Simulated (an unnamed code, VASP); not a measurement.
# ZnGeO2 (CuAu-ordered zincblende type (invented)) in two plane-wave programs, part 2 of 2

Aim: how closely do two programs agree when they are given the same cell, functional and k mesh? The cell is generated by rule, not measured, and may not be a known phase. Of the first pair: The two relaxations start from unlike cells of this crystal (the structure described is the unnamed code's start), so only their ends are compared.

VASP 6.6.1 and the unnamed code.

So far: Set-up; VASP: relaxation of cell and atoms, PBE, pair 1; the unnamed code: relaxation of cell and atoms, PBE, pair 1; Differences.

## (5) VASP: relaxation of cell and atoms, PBE, pair 2

Level of this step: PBE; plane waves and PAW (Zn, Ge_d, O); invented cell (VASP).

The relaxed volume is the usual yardstick between codes: in a stiff, nearly cubic crystal its relative difference is about their pressure difference at one cell divided by the bulk modulus. Its start cell is another than that of the pair before, and may be another structure of the material.

File INCAR:

```
SYSTEM = ZnGeO2
PREC = Accurate
ENCUT = 600
EDIFF = 1E-07
NELM = 120
ISMEAR = 0
SIGMA = 0.1
LREAL = .FALSE.
ALGO = Normal
GGA = PE
NBANDS = 25
LORBIT = 11
LWAVE = .FALSE.
LCHARG = .FALSE.
ISIF = 3
IBRION = 2
NSW = 80
EDIFFG = -0.005
LASPH = .TRUE.
GGA_COMPAT = .FALSE.
NELMIN = 4
```

File POSCAR:

```
ZnGeO2
1.0
    3.4367130000      0.0000000000      0.0000000000
    0.0000000000      3.4367130000      0.0000000000
    0.0000000000      0.0000000000      4.8721140000
Zn Ge O
1 1 2
Direct
    0.0000000000      0.0000000000      0.0000000000
    0.5000000000      0.5000000000      0.5000000000
    0.0000000000      0.5000000000      0.2185438395
    0.5000000000      0.0000000000      0.7814561605
```

File KPOINTS:

```
Automatic mesh
0
Gamma
12 12 10
0 0 0
```

The projector-augmented-wave data sets are Zn, Ge_d and O (PBE family, release 64).

Command:

```
> mpirun -np 1 vasp_std
```

Numbers of over 12 decimals in the logs are rounded to 6 here.

The log of the run:

```text
[... set-up lines as in an earlier step ...]
 entering main loop
       N       E                     dE             d eps       ncg     rms          rms(c)
DAV:   1     0.348180518373E+03    0.34818E+03   -0.21338E+04  9547   0.354E+03
DAV:   2     0.320614883139E+02   -0.31612E+03   -0.30349E+03  8688   0.667E+02
DAV:   3    -0.209759133089E+02   -0.53037E+02   -0.52224E+02  9731   0.190E+02
DAV:   4    -0.230763733578E+02   -0.21005E+01   -0.20936E+01  9625   0.414E+01
[...]
DAV:  15    -0.195117313179E+02   -0.84483E-07   -0.18832E-06  9919   0.131E-02    0.183E-03
DAV:  16    -0.195117311733E+02    0.14458E-06   -0.37331E-07  7573   0.472E-03    0.906E-04
DAV:  17    -0.195117311777E+02   -0.43738E-08   -0.48387E-08  4587   0.418E-03
   1 F= -.19511731E+02 E0= -.19511538E+02  d E =-.195117E+02
[...]
2 F= -.19512202E+02 E0= -.19512026E+02  d E =-.470593E-03
[...]
3 F= -.19512243E+02 E0= -.19512064E+02  d E =-.512320E-03
[...]
4 F= -.19512243E+02 E0= -.19512064E+02  d E =-.512266E-03
[...]
5 F= -.19512260E+02 E0= -.19512079E+02  d E =-.167242E-04
[...]
trial-energy change:   -0.000017  1 .order   -0.000016   -0.000019   -0.000014
 step:   3.8339(harm=  3.8528)  dis= 0.00170  next Energy=   -19.512281 (dE=-0.378E-04)
 reached required accuracy - stopping structural energy minimisation
```

OUTCAR, selected parts (step 5):

```text
  Total       -0.0175321     -0.0175321      0.0163634      0.0000000     -0.0000000      0.0000000
  in kB       -0.4855045     -0.4855045      0.4531386      0.0000000     -0.0000000      0.0000000
  external PRESSURE =      -0.1726235 kB  Pullay stress =       0.0000000 kB

 POSITION                                       TOTAL-FORCE (eV/Angst)
 -----------------------------------------------------------------------------------
      0.00000      3.44192     -0.00000         0.000000      0.000000      0.000000
      1.72096      1.72096      2.44186         0.000000     -0.000000      0.000000
      0.00000      1.72096      1.06815        -0.000000     -0.000000      0.004472
      1.72096      3.44192      3.81557         0.000000      0.000000     -0.004472
 -----------------------------------------------------------------------------------
    total drift:                                0.000000      0.000000      0.000000

  FREE ENERGIE OF THE ION-ELECTRON SYSTEM (eV)
  ---------------------------------------------------
  free  energy   TOTEN  =       -19.5122601674 eV

  energy  without entropy=      -19.5118973537  energy(sigma->0) =      -19.51207876

[... 1 part as in an earlier step ...]

[... 3 further parts left out ...]
[key lines of the parts left out:]
E-fermi :   3.7758
```

## (6) the unnamed code: relaxation of cell and atoms, PBE, pair 2

The same cell, functional, mesh and smearing now go to the unnamed code, which takes its cutoff from its data sets.

The cell is taken from a series of runs on this material, whose earlier steps may have relaxed, scaled, displaced or heated it; both programs get it as it stands.

File input.yaml:

```yaml
crystal:
  lattice:
    - [3.436712899, 0.0, 0.0]
    - [0.0, 3.436712899, 0.0]
    - [0.0, 0.0, 4.8721137165]
  atoms:
    - { symbol: Zn, position: [0.0, 0.0, 0.0] }
    - { symbol: Ge, position: [0.5, 0.5, 0.5] }
    - { symbol: O, position: [0.0, 0.5, 0.2185438153] }
    - { symbol: O, position: [0.5, 0.0, 0.7814561847] }
kpoints:
  mp_grid: { grid: [12, 12, 10] }
hamiltonian:
  xc: pbe
scf:
  occupations: { method: gaussian, width: 0.1 }
output:
  forces: true
  stress: true
  eigenvalues: true
relax:
  adjacent_minimum: "off"
  f_tol: 0.005
  max_steps: 80
  cell: { stress_tol: 0.05 }
```

Command:

```
> dft run input.yaml --threads 2 --pin off --max-ram 5120MiB --backend cpu --events-out ev --progress --plain --runs-dir out
```

The log of the run:

```text
[...]
Crystal: 4 atoms, lattice volume = 57.545 Å³
Basis set: ecut = 420 eV, 1125 PW (Γ), exchange–correlation on 48×48×72 points (8 copies of the dense FFT grid, shifted against one another)
Bands: 23, of which v1, the nominal top of the filled ones, is band 19 counted from 1 (18 counted from 0)
Symmetry: 8 space group operations
[...]
--- Relaxed structure (3 steps of the walk, 3 accepted, 1 SCFs on fresh bases) ---
[...]
cell:  # Å, volume = 57.6904 Å³
    - [3.434743, 0.0, 0]
    - [0.0, 3.434743, 0.0]
    - [0, 0.0, 4.890073]
  atoms:
    - { symbol: Zn, position: [0, 0.0, 0] }
    - { symbol: Ge, position: [0.5, 0.5, 0.5] }
    - { symbol: O, position: [0, 0.5, 0.218161] }
    - { symbol: O, position: [0.5, 0.0, 0.781839] }
[key lines of the parts left out:]
SCF converged after 6 iterations
Free energy (F): -8747.846450 eV
Fermi energy:    8.102424 eV
P = ⅓ Tr σ = -0.0209 GPa (-0.209 kbar)
```

Run time: 47 s. Hardware: 2 threads of Intel Xeon Platinum 8488C (Sapphire Rapids), shared host; peak memory 0.59 GiB.

## (7) Differences

Compared:

```
                                         quantity  unnamed  VASP  difference
                                      volume (Å³)   57.69  57.86     -0.29 %
edge a after relaxation, in the typed setting (Å)   3.435  3.442     -0.21 %
edge c after relaxation, in the typed setting (Å)   4.890  4.884     +0.13 %
```

## (8) What came out

| Quantity | Value |
| --- | --- |
| difference in volume (relaxation of cell and atoms, PBE, pair 1) | -0.47 % |
| difference in volume (relaxation of cell and atoms, PBE, pair 2) | -0.29 % |

The difference in volume is -0.47 % (relaxation of cell and atoms, PBE, pair 1), within the 1.2 % picked in this series as the mark of a large difference, as far as the stopping tolerances let one tell. How closely two codes agree says nothing of how well the functional describes the real material.

[Lines on the potential files, build, host, timing and source positions are cut from VASP's logs without a mark.]

[Logs are printed without paths, hosts, clocks, repeated set-up lines and the standing remarks that a program may print on its own settings, such as how far it seeks lower states.]

[Hosts, paths, dates, database ids (printed as entryN), source tags and the programs' standing remarks are cut or masked in the printed files.]

[VASP runs that did not converge can be left out without a line of their own.]
